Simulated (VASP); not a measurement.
All values below come from PBE GGA, VASP's PBE PAW potentials (set 64) (plane waves; VASP).

VASP input:

File POSCAR:
```
Cu36H
1
    7.7035817055    -0.0000000000     0.0000000000
    3.8517908527     6.6714973592    -0.0000000000
    0.0000000000     0.0000000000    20.3733409520
Cu H
36 1
Direct
  0.0000000000   0.0000000000   0.3456330000
  0.3333330000   0.0000000000   0.3456330000
  0.6666670000   0.0000000000   0.3456330000
  0.0000000000   0.3333330000   0.3456330000
  0.3333330000   0.3333330000   0.3456330000
  0.6666670000   0.3333330000   0.3456330000
  0.0000000000   0.6666670000   0.3456330000
  0.3333330000   0.6666670000   0.3456330000
  0.6666670000   0.6666670000   0.3456330000
  0.1111110000   0.1111110000   0.4485440000
  0.4444440000   0.1111110000   0.4485440000
  0.7777780000   0.1111110000   0.4485440000
  0.1111110000   0.4444440000   0.4485440000
  0.4444440000   0.4444440000   0.4485440000
  0.7777780000   0.4444440000   0.4485440000
  0.1111110000   0.7777780000   0.4485440000
  0.4444440000   0.7777780000   0.4485440000
  0.7777780000   0.7777780000   0.4485440000
 -0.1111110000   0.2222220000   0.5514560000
  0.2222220000   0.2222220000   0.5514560000
  0.5555560000   0.2222220000   0.5514560000
 -0.1111110000   0.5555560000   0.5514560000
  0.2222220000   0.5555560000   0.5514560000
  0.5555560000   0.5555560000   0.5514560000
 -0.1111110000   0.8888890000   0.5514560000
  0.2222220000   0.8888890000   0.5514560000
  0.5555560000   0.8888890000   0.5514560000
  0.0000000000   0.0000000000   0.6543670000
  0.3333330000   0.0000000000   0.6543670000
  0.6666670000   0.0000000000   0.6543670000
  0.0000000000   0.3333330000   0.6543670000
  0.3333330000   0.3333330000   0.6543670000
  0.6666670000   0.3333330000   0.6543670000
  0.0000000000   0.6666670000   0.6543670000
  0.3333330000   0.6666670000   0.6543670000
  0.6666670000   0.6666670000   0.6543670000
  0.5555560000   0.5555560000   0.7042670000
```

KPOINTS:
```
Automatic mesh
0
M
  3 3 1
```

**INCAR**
```
SYSTEM=Cu36H
PREC=Normal; ENCUT=400; LREAL=Auto
LASPH=.True.; ISYM=0
EDIFF=1E-5; NELM=100; NELMIN=4
ALGO=Fast; LMAXMIX=4
ISMEAR=1; SIGMA=0.1
GGA=PE
IBRION=2; NSW=60; ISIF=2
EDIFFG=-0.03
LWAVE=.False.; LCHARG=.False.
```

POTCAR, in this order: Cu H (PBE.64 set). Program: vasp_std.

What VASP printed:

**OSZICAR**
```
       N       E                     dE             d eps       ncg     rms          rms(c)
DAV:   1     0.362830025462E+04    0.36283E+04   -0.14478E+05  2380   0.184E+03
DAV:   2     0.370744225290E+03   -0.32576E+04   -0.31525E+04  2380   0.438E+02
DAV:   3    -0.126978410885E+03   -0.49772E+03   -0.45562E+03  2380   0.219E+02
DAV:   4    -0.158413315926E+03   -0.31435E+02   -0.30240E+02  2672   0.748E+01
DAV:   5    -0.159330685485E+03   -0.91737E+00   -0.91013E+00  2704   0.111E+01    0.442E+01
RMM:   6    -0.142253551625E+03    0.17077E+02   -0.34898E+02  2387   0.102E+02    0.246E+01
RMM:   7    -0.129924248738E+03    0.12329E+02   -0.74518E+01  2384   0.515E+01    0.333E+00
RMM:   8    -0.130024208223E+03   -0.99959E-01   -0.45825E+00  2428   0.608E+00    0.171E+00
RMM:   9    -0.130088372317E+03   -0.64164E-01   -0.10919E+00  2494   0.322E+00    0.117E+00
RMM:  10    -0.130076390839E+03    0.11981E-01   -0.35354E-01  2509   0.236E+00    0.401E-01
RMM:  11    -0.130072178509E+03    0.42123E-02   -0.96022E-02  2571   0.121E+00    0.398E-01
RMM:  12    -0.130070645770E+03    0.15327E-02   -0.27594E-02  2518   0.616E-01    0.258E-01
RMM:  13    -0.130068311989E+03    0.23338E-02   -0.10990E-02  2440   0.409E-01    0.106E-01
RMM:  14    -0.130068172240E+03    0.13975E-03   -0.62421E-03  2850   0.218E-01    0.714E-02
RMM:  15    -0.130068344233E+03   -0.17199E-03   -0.10617E-03  2462   0.112E-01    0.582E-02
RMM:  16    -0.130068619180E+03   -0.27495E-03   -0.70829E-04  2433   0.924E-02    0.303E-02
RMM:  17    -0.130069136034E+03   -0.51685E-03   -0.46138E-04  2399   0.809E-02    0.348E-02
RMM:  18    -0.130069375593E+03   -0.23956E-03   -0.16764E-04  2384   0.489E-02    0.180E-02
RMM:  19    -0.130069635339E+03   -0.25975E-03   -0.11501E-04  2298   0.334E-02    0.888E-03
RMM:  20    -0.130069949148E+03   -0.31381E-03   -0.55482E-05  1863   0.200E-02    0.897E-03
RMM:  21    -0.130070127902E+03   -0.17875E-03   -0.22004E-05  1460   0.199E-02    0.591E-03
RMM:  22    -0.130070306735E+03   -0.17883E-03   -0.16006E-05  1416   0.143E-02    0.405E-03
RMM:  23    -0.130070431895E+03   -0.12516E-03   -0.79114E-06  1382   0.129E-02    0.274E-03
RMM:  24    -0.130070462949E+03   -0.31054E-04   -0.26268E-06  1361   0.666E-03    0.166E-03
RMM:  25    -0.130070474952E+03   -0.12003E-04   -0.11039E-06  1352   0.436E-03    0.910E-04
RMM:  26    -0.130070482271E+03   -0.73182E-05   -0.75159E-07  1312   0.282E-03
   1 F= -.13007048E+03 E0= -.13006580E+03  d E =-.130070E+03
       N       E                     dE             d eps       ncg     rms          rms(c)
DAV:   1    -0.130085908755E+03   -0.15434E-01   -0.68357E+00  2552   0.576E+00    0.193E-01
RMM:   2    -0.130093787302E+03   -0.78785E-02   -0.83959E-02  2401   0.148E+00    0.191E-01
RMM:   3    -0.130097908763E+03   -0.41215E-02   -0.47783E-02  3341   0.694E-01    0.142E-01
RMM:   4    -0.130097881822E+03    0.26941E-04   -0.19678E-03  3083   0.117E-01    0.126E-01
RMM:   5    -0.130097810243E+03    0.71579E-04   -0.17627E-04  2415   0.535E-02    0.111E-01
RMM:   6    -0.130097647135E+03    0.16311E-03   -0.57800E-04  2750   0.883E-02    0.602E-02
RMM:   7    -0.130097617958E+03    0.29177E-04   -0.33040E-04  2416   0.837E-02    0.372E-02
RMM:   8    -0.130097614293E+03    0.36650E-05   -0.11083E-04  2227   0.324E-02    0.263E-02
RMM:   9    -0.130097610456E+03    0.38371E-05   -0.91652E-06  1381   0.140E-02
   2 F= -.13009761E+03 E0= -.13009293E+03  d E =-.271282E-01
       N       E                     dE             d eps       ncg     rms          rms(c)
DAV:   1    -0.130090196758E+03    0.74175E-02   -0.13454E+01  2520   0.810E+00    0.289E-01
RMM:   2    -0.130106180906E+03   -0.15984E-01   -0.17169E-01  2402   0.209E+00    0.306E-01
RMM:   3    -0.130114465557E+03   -0.82847E-02   -0.99848E-02  3335   0.102E+00    0.198E-01
RMM:   4    -0.130114428640E+03    0.36917E-04   -0.42918E-03  3141   0.172E-01    0.178E-01
RMM:   5    -0.130114279582E+03    0.14906E-03   -0.30958E-04  2461   0.719E-02    0.157E-01
RMM:   6    -0.130113932504E+03    0.34708E-03   -0.10872E-03  2782   0.123E-01    0.861E-02
RMM:   7    -0.130113867049E+03    0.65456E-04   -0.69882E-04  2481   0.119E-01    0.513E-02
RMM:   8    -0.130113860227E+03    0.68217E-05   -0.21089E-04  2751   0.433E-02    0.367E-02
RMM:   9    -0.130113852400E+03    0.78273E-05   -0.10908E-05  1421   0.109E-02
   3 F= -.13011385E+03 E0= -.13010913E+03  d E =-.433701E-01
       N       E                     dE             d eps       ncg     rms          rms(c)
DAV:   1    -0.130113720368E+03    0.13986E-03   -0.18200E-01  2544   0.937E-01    0.336E-02
RMM:   2    -0.130113923268E+03   -0.20290E-03   -0.21042E-03  2408   0.235E-01    0.229E-02
RMM:   3    -0.130114035194E+03   -0.11193E-03   -0.11679E-03  3262   0.107E-01    0.231E-02
RMM:   4    -0.130114034169E+03    0.10255E-05   -0.55124E-05  1712   0.243E-02
   4 F= -.13011403E+03 E0= -.13010930E+03  d E =-.435519E-01
       N       E                     dE             d eps       ncg     rms          rms(c)
DAV:   1    -0.130115352371E+03   -0.13172E-02   -0.21943E+00  2508   0.328E+00    0.958E-02
RMM:   2    -0.130117719957E+03   -0.23676E-02   -0.24618E-02  2390   0.806E-01    0.664E-02
RMM:   3    -0.130119034305E+03   -0.13143E-02   -0.13668E-02  3202   0.370E-01    0.795E-02
RMM:   4    -0.130119063256E+03   -0.28950E-04   -0.10144E-03  3138   0.860E-02    0.707E-02
RMM:   5    -0.130119060393E+03    0.28629E-05   -0.53301E-05  1769   0.205E-02
   5 F= -.13011906E+03 E0= -.13011428E+03  d E =-.502622E-02
       N       E                     dE             d eps       ncg     rms          rms(c)
DAV:   1    -0.130118342024E+03    0.72123E-03   -0.22889E+00  2516   0.334E+00    0.140E-01
RMM:   2    -0.130120485782E+03   -0.21438E-02   -0.25177E-02  2389   0.828E-01    0.108E-01
RMM:   3    -0.130121643450E+03   -0.11577E-02   -0.13346E-02  3267   0.380E-01    0.118E-01
RMM:   4    -0.130121488715E+03    0.15473E-03   -0.67575E-04  2688   0.791E-02    0.693E-02
RMM:   5    -0.130121449457E+03    0.39258E-04   -0.26506E-04  2409   0.719E-02    0.434E-02
RMM:   6    -0.130121427749E+03    0.21709E-04   -0.14777E-04  2369   0.578E-02    0.155E-02
RMM:   7    -0.130121429061E+03   -0.13129E-05   -0.57799E-05  2032   0.249E-02
   6 F= -.13012143E+03 E0= -.13011659E+03  d E =-.739489E-02
       N       E                     dE             d eps       ncg     rms          rms(c)
DAV:   1    -0.130121409253E+03    0.18495E-04   -0.13595E-01  2536   0.816E-01    0.222E-02
RMM:   2    -0.130121556723E+03   -0.14747E-03   -0.15214E-03  2391   0.200E-01    0.167E-02
RMM:   3    -0.130121637510E+03   -0.80787E-04   -0.83900E-04  3091   0.924E-02    0.200E-02
RMM:   4    -0.130121640912E+03   -0.34020E-05   -0.70448E-05  1792   0.258E-02
   7 F= -.13012164E+03 E0= -.13011679E+03  d E =-.760674E-02
       N       E                     dE             d eps       ncg     rms          rms(c)
DAV:   1    -0.130121864248E+03   -0.22674E-03   -0.53651E-01  2496   0.162E+00    0.518E-02
RMM:   2    -0.130122444512E+03   -0.58026E-03   -0.62065E-03  2392   0.386E-01    0.352E-02
RMM:   3    -0.130122801862E+03   -0.35735E-03   -0.36244E-03  3309   0.187E-01    0.454E-02
RMM:   4    -0.130122789902E+03    0.11959E-04   -0.17080E-04  2453   0.380E-02    0.346E-02
RMM:   5    -0.130122784047E+03    0.58551E-05   -0.27441E-05  1502   0.212E-02
   8 F= -.13012278E+03 E0= -.13011791E+03  d E =-.114314E-02
```

File OUTCAR:
```
------------------------ aborting loop because EDIFF is reached ----------------------------------------
  FORCE on cell =-STRESS in cart. coord.  units (eV):
  Direction    XX          YY          ZZ          XY          YZ          ZX
  --------------------------------------------------------------------------------------
  Total      -11.3237437    -11.3340219     -3.6689036      0.0088993      0.0019433      0.0033686
  in kB      -17.3269590    -17.3426862     -5.6139510      0.0136172      0.0029736      0.0051545
  external PRESSURE =     -13.4278654 kB  Pullay stress =       0.0000000 kB
  volume of cell :     1047.08
      direct lattice vectors                 reciprocal lattice vectors
     7.703581706  0.000000000  0.000000000     0.129809748 -0.074945694  0.000000000
     3.851790853  6.671497359  0.000000000     0.000000000  0.149891388  0.000000000
     0.000000000  0.000000000 20.373340952     0.000000000  0.000000000  0.049083751
 POSITION                                       TOTAL-FORCE (eV/Angst)
 -----------------------------------------------------------------------------------
      0.00099      0.00057      7.05125         0.000197      0.000113      0.013554
      2.56889      0.00048      7.05657         0.000628      0.002979      0.010345
      5.13401      0.00054      7.05008         0.000413      0.000045      0.013140
      1.28486      2.22449      7.05657         0.002894     -0.000945      0.010345
      3.85143      2.22362      7.05638        -0.002808     -0.001621      0.010384
      6.41919      2.22330      7.06541         0.000163     -0.000318      0.013209
      2.56747      4.44592      7.05008         0.000246      0.000335      0.013140
      5.13503      4.44753      7.06541        -0.000194      0.000300      0.013210
      7.70501      4.44849      7.06484         0.000608      0.000351      0.013098
      1.28059      0.73935      9.14058        -0.000579     -0.000334      0.002317
      3.85637      0.73897      9.14085         0.002357     -0.000447      0.003378
      6.41904      0.74098      9.14060         0.000401      0.002321      0.004852
      2.56815      2.97023      9.14085         0.000791      0.002266      0.003379
      5.12980      2.96169      9.13079         0.004502      0.002600      0.011251
      7.70948      2.96233      9.13037        -0.004320      0.002346      0.010331
      3.85123      5.18856      9.14060         0.002210     -0.000814      0.004851
      6.42019      5.19543      9.13037        -0.000129     -0.004915      0.010331
      8.98754      5.18896      9.14053        -0.002089     -0.001207      0.005049
      7.69607      1.49216     11.24401         0.002322     -0.002128     -0.004646
      2.56858      1.48297     11.22416         0.000504      0.000292      0.002754
      5.14324      1.49187     11.24420        -0.002078     -0.002048     -0.003617
      8.97554      3.70843     11.24389         0.002158     -0.001380     -0.004998
      3.86362      3.70824     11.24420        -0.002813     -0.000776     -0.003617
      6.41981      3.70648     11.19272         0.000095      0.000054      0.012861
     10.27067      5.92978     11.23112        -0.000379     -0.000220     -0.003408
      5.14028      5.91891     11.24401        -0.000683      0.003075     -0.004646
      7.69937      5.91883     11.24389        -0.000116      0.002558     -0.004997
     11.55449      6.67099     13.30810        -0.002343     -0.001352     -0.009954
      2.56867      0.01558     13.31314        -0.000760      0.000072     -0.009904
      8.98728      6.67093     13.30915         0.001016     -0.001326     -0.010197
      1.29783      2.21674     13.31314        -0.000318     -0.000694     -0.009904
      3.83781      2.21576     13.31371        -0.000789     -0.000456     -0.009274
      6.41909      2.22571     13.35608        -0.000044     -0.000960     -0.021071
     10.27083      4.44775     13.30915        -0.000640      0.001543     -0.010199
      5.13707      4.44624     13.35608        -0.000853      0.000442     -0.021070
      7.70177      4.44662     13.35575         0.000807      0.000466     -0.020321
      6.41969      3.70641     14.26975        -0.000380     -0.000220     -0.029958
 -----------------------------------------------------------------------------------
    total drift:                               -0.001693     -0.000978     -0.030377
  FREE ENERGIE OF THE ION-ELECTRON SYSTEM (eV)
  ---------------------------------------------------
  free  energy   TOTEN  =      -130.1227840472 eV

  energy  without entropy=     -130.1081604868  energy(sigma->0) =     -130.11790953

 reached required accuracy - stopping structural energy minimisation
```
(Selected blocks of OUTCAR.)

CONTCAR:
```
Cu36H
   1.00000000000000
     7.7035817055000004    0.0000000000000000    0.0000000000000000
     3.8517908527000002    6.6714973592000000    0.0000000000000000
     0.0000000000000000    0.0000000000000000   20.3733409519999995
  Cu              H
    36     1
Direct
     0.0000858990806112    0.0000859201850104    0.3461019989912099
     0.3334313036310549    0.0000715602431400    0.3463630044057884
     0.6664044135580639    0.0000808589499558    0.3460443159055979
     0.0000715754507792    0.3334312683157118    0.3463630154330927
     0.3333021932922915    0.3333021833719939    0.3463535433878321
     0.6666466599690395    0.3332534817708984    0.3467967992418235
     0.0000808336552588    0.6664044206935822    0.3460443363094595
     0.3332534817652544    0.6666466782793449    0.3467967902477055
     0.6667906370698118    0.6667906174852303    0.3467690147908076
     0.1108218667667936    0.1108218400305732    0.4486539444673319
     0.4452114461739643    0.1107653312404091    0.4486670617407169
     0.7777210978748605    0.1110667292889575    0.4486551487873368
     0.1107653584804736    0.4452114017160824    0.4486670645187755
     0.4439323655250882    0.4439323360655643    0.4481736549981825
     0.7787509489478228    0.4440283148190778    0.4481529640531359
     0.1110667270443255    0.7777211159718466    0.4486551567496200
     0.4440283259151736    0.7787509445292174    0.4481529576832636
     0.7777799120631798    0.7777799219058149    0.4486513725248195
     0.8871935635444693    0.2236615153832213    0.5518980928055609
     0.2222847081536410    0.2222846715970687    0.5509238787356935
     0.5558337338070944    0.2236182606074028    0.5519077142635481
     0.8871816944963371    0.5558624009596612    0.5518923965394801
     0.2236182161087490    0.5558337554880268    0.5519077031172582
     0.5555695571473398    0.5555695863723301    0.5493809123607016
     0.8888222107702382    0.8888222387048175    0.5512654946101964
     0.2236615064049479    0.8871935776242584    0.5518980920793679
     0.5558623906614284    0.8871816944993293    0.5518923971021683
     0.9999240437916884    0.9999240346348660    0.6532115562566322
     0.3322701864347434    0.0023352382945492    0.6534587671444400
     0.6666788557214021    0.9999146850245922    0.6532631589174904
     0.0023352441456519    0.3322702054060962    0.6534587491927110
     0.3321234826232763    0.3321234708295753    0.6534869583810714
     0.6664528987259589    0.3336152089302067    0.6555663894745044
     0.9999146880859985    0.6666788705084532    0.6532631562145519
     0.3336152217624356    0.6664528648086185    0.6555663684419413
     0.6665094962635644    0.6665095025858391    0.6555503491897645
     0.5555592550871910    0.5555592928786796    0.7004127209364195
```

OUTCAR:
```
 val. band max:        0.2037867118   @ k =   0.3333  -0.0000   0.0000

 cond. band min:       0.5456689638   @ k =  -0.3333   0.3333   0.0000


 Fermi energy:         0.2121772805

 k-point     1 :       0.0000    0.0000    0.0000
  band No.  band energies     occupation
      1      -8.5223      2.00000
      2      -7.3838      2.00000
      3      -6.2627      2.00000
      4      -5.5022      2.00000
      5      -5.4934      2.00000
      6      -5.4922      2.00000
      7      -5.4906      2.00000
      8      -5.4812      2.00000
      9      -5.4791      2.00000
     10      -5.1766      2.00000
     11      -4.7221      2.00000
     12      -4.7216      2.00000
     13      -4.7209      2.00000
     14      -4.7143      2.00000
     15      -4.7131      2.00000
     16      -4.7089      2.00000
     17      -4.4552      2.00000
     18      -4.0221      2.00000
     19      -4.0218      2.00000
     20      -4.0200      2.00000
     21      -4.0081      2.00000
     22      -4.0077      2.00000
     23      -3.8585      2.00000
     24      -3.7305      2.00000
     25      -3.7299      2.00000
     26      -3.7292      2.00000
     27      -3.7278      2.00000
     28      -3.7271      2.00000
     29      -3.7030      2.00000
     30      -3.5549      2.00000
     31      -3.5531      2.00000
     32      -3.5528      2.00000
     33      -3.5528      2.00000
     34      -3.5252      2.00000
     35      -3.5252      2.00000
     36      -3.5114      2.00000
     37      -3.5109      2.00000
     38      -3.4879      2.00000
     39      -3.4850      2.00000
     40      -3.4848      2.00000
     41      -3.4238      2.00000
     42      -3.4236      2.00000
     43      -3.4146      2.00000
     44      -3.4097      2.00000
     45      -3.3712      2.00000
     46      -3.3135      2.00000
     47      -3.3133      2.00000
     48      -3.2312      2.00000
     49      -3.2266      2.00000
     50      -3.2265      2.00000
     51      -3.2024      2.00000
...
```

The cell holds a wide vacuum, so values per volume refer to the whole cell.

The cell is a thin slab with vacuum, built from Cu (fcc): H adatom in an hcp hollow of the close-packed face (above a Cu atom of the second layer), one end of a hop between hollow sites. The slab is a metal: the valence and conduction band edges printed on this coarse k-mesh don't mark a real gap.
